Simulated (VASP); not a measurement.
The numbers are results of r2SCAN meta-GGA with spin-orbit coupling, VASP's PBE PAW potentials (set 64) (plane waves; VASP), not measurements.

VASP input:

File POSCAR:
```
Cu3N
1
    3.7922449414     0.0000000000     0.0000000000
    0.0000000000     3.7922449414     0.0000000000
    0.0000000000     0.0000000000     3.7922449414
N Cu
1 3
Direct
  0.0000000000   0.0000000000   0.0000000000
  0.5000000000   0.0000000000   0.0000000000
  0.0000000000   0.0000000000   0.5000000000
  0.0000000000   0.5000000000   0.0000000000
```

KPOINTS:
```
Automatic
0
G
5 5 5
0 0 0
```

**KPOINTS_OPT**
```
k-points along high-symmetry lines
8
Line-mode
Reciprocal
  0.000000   0.000000   0.000000 ! GAMMA
  0.000000   0.500000   0.000000 ! X

  0.000000   0.500000   0.000000 ! X
  0.500000   0.500000   0.000000 ! M

  0.500000   0.500000   0.000000 ! M
  0.000000   0.000000   0.000000 ! GAMMA

  0.000000   0.000000   0.000000 ! GAMMA
  0.500000   0.500000   0.500000 ! R

  0.500000   0.500000   0.500000 ! R
  0.000000   0.500000   0.000000 ! X

  0.500000   0.500000   0.500000 ! R
  0.500000   0.500000   0.000000 ! M
```

INCAR:
```
# general
SYSTEM    =Cu3N
PREC      =Accurate
ENCUT     =520   # plane-wave cut-off (eV)
LREAL     =.FALSE.   # projection in real space or not
LASPH     =.TRUE.

# electronic loop
EDIFF     =1E-6   # SCF stop (eV)
NELM      =100   # most electronic steps
ALGO      =Normal
LMAXMIX   =4
LMIXTAU   =.TRUE.

# smearing
ISMEAR    =0
SIGMA     =0.05

# functional
METAGGA   =R2SCAN
GGA_COMPAT=.FALSE.

# spin
MAGMOM    =0 0 0 0 0 0 0 0 0 0 0 0
LSORBIT   =.TRUE.

# output
LWAVE     =.FALSE.
LCHARG    =.FALSE.
```

POTCAR, in this order: N Cu (PBE.64 set). Program: vasp_ncl.

What VASP printed:

### OSZICAR
```
       N       E                     dE             d eps       ncg     rms          rms(c)
DAV:   1     0.346710535474E+03    0.34671E+03   -0.17375E+04   920   0.271E+03
DAV:   2     0.137489623904E+02   -0.33296E+03   -0.32247E+03   920   0.509E+02
DAV:   3    -0.464310599073E+02   -0.60180E+02   -0.57050E+02  1202   0.245E+02
DAV:   4    -0.521963590012E+02   -0.57653E+01   -0.56063E+01  1394   0.789E+01
DAV:   5    -0.523462730823E+02   -0.14991E+00   -0.14966E+00  1250   0.158E+01    0.156E+01
DAV:   6    -0.435925392064E+02    0.87537E+01   -0.63345E+01  1124   0.189E+02    0.115E+01
DAV:   7    -0.406527377863E+02    0.29398E+01   -0.14479E+01  1148   0.957E+01    0.279E+00
DAV:   8    -0.407565332881E+02   -0.10380E+00   -0.12382E+00  1318   0.140E+01    0.144E+00
DAV:   9    -0.407064083857E+02    0.50125E-01   -0.10816E-01  1142   0.450E+00    0.502E-01
DAV:  10    -0.407215861220E+02   -0.15178E-01   -0.17194E-01  1106   0.600E+00    0.284E-01
DAV:  11    -0.407381607503E+02   -0.16575E-01   -0.63116E-03  1164   0.947E-01    0.290E-01
DAV:  12    -0.407502855578E+02   -0.12125E-01   -0.16245E-02  1190   0.178E+00    0.145E-01
DAV:  13    -0.407503482686E+02   -0.62711E-04   -0.39571E-03  1228   0.102E+00    0.389E-02
DAV:  14    -0.407503804379E+02   -0.32169E-04   -0.25870E-04  1144   0.198E-01    0.111E-02
DAV:  15    -0.407503985553E+02   -0.18117E-04   -0.59049E-05  1314   0.871E-02    0.113E-02
DAV:  16    -0.407503993306E+02   -0.77532E-06   -0.50041E-06   970   0.241E-02
   1 F= -.40750399E+02 E0= -.40750399E+02  d E =-.688719E-16  mag=     0.0000     0.0000     0.0000
       N       E                     dE             ncg
       N       E                     dE             ncg
       N       E                     dE             ncg
       N       E                     dE             ncg
       N       E                     dE             ncg
```

File OUTCAR:
```
------------------------ aborting loop because EDIFF is reached ----------------------------------------
  FORCE on cell =-STRESS in cart. coord.  units (eV):
  Direction    XX          YY          ZZ          XY          YZ          ZX
  --------------------------------------------------------------------------------------
  Total        0.0591972      0.0591972      0.0591972      0.0000000     -0.0000000     -0.0000000
  in kB        1.7390931      1.7390931      1.7390931      0.0000000     -0.0000000     -0.0000000
  external PRESSURE =       1.7390931 kB  Pullay stress =       0.0000000 kB
  volume of cell :       54.54
      direct lattice vectors                 reciprocal lattice vectors
     3.792244941  0.000000000  0.000000000     0.263696047  0.000000000  0.000000000
     0.000000000  3.792244941  0.000000000     0.000000000  0.263696047  0.000000000
     0.000000000  0.000000000  3.792244941     0.000000000  0.000000000  0.263696047
 POSITION                                       TOTAL-FORCE (eV/Angst)
 -----------------------------------------------------------------------------------
      0.00000      0.00000      0.00000         0.000000      0.000000      0.000000
      1.89612      0.00000      0.00000         0.000000      0.000000      0.000000
      0.00000      0.00000      1.89612         0.000000      0.000000      0.000000
      0.00000      1.89612      0.00000         0.000000      0.000000      0.000000
 -----------------------------------------------------------------------------------
    total drift:                               -0.000000      0.000000     -0.000000
  FREE ENERGIE OF THE ION-ELECTRON SYSTEM (eV)
  ---------------------------------------------------
  free  energy   TOTEN  =       -40.7503993306 eV

  energy  without entropy=      -40.7503993306  energy(sigma->0) =      -40.75039933

 Ion:    1  E_soc:      0.0000344

 Ion:    2  E_soc:     -0.0118841

 Ion:    3  E_soc:     -0.0118841

 Ion:    4  E_soc:     -0.0118841
```
(Selected blocks of OUTCAR.)

The structure was generated: Cu3N was put into the ReO3 type (Pm-3m), which need not be its known phase. It was relaxed first, which changed the volume by +23 %.
